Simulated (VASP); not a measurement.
A 63-atom supercell of Si (diamond) holds C on the Si site with a neighbouring Si vacancy in charge state +0. It is relaxed twice with PBE, once without spin polarisation (0 μB, all electrons paired) and once with the total moment held at 2 μB. The energies below are single points on those structures with the HSE06 screened hybrid, VASP's PBE PAW potentials (set 64) (plane waves; VASP). Run with PREC = Normal, LREAL = Auto, ISYM = 0, EDIFF = 1E-5, 400 eV cut-off, 1×1×1 Γ-centred mesh, Gaussian smearing of 0.050 eV, potentials Si C.

The supercell is sampled at Γ alone, which is coarse: total energies, pressure and levels can be off, energies of defects by several tenths of an eV.

**Question.** How far apart in energy are the two spin states, and can these runs tell which is the ground state?

**Answer.** They lie 0.01 eV apart, with the 0 μB state nominally lower. That is too close to call with Γ-only sampling, and a spin-polarised state with zero total moment was not tried, so these runs don't settle the ground state.

The cell is a supercell with a defect, built from Si (diamond). The cell's shape and the atoms' positions come from PBE relaxations.
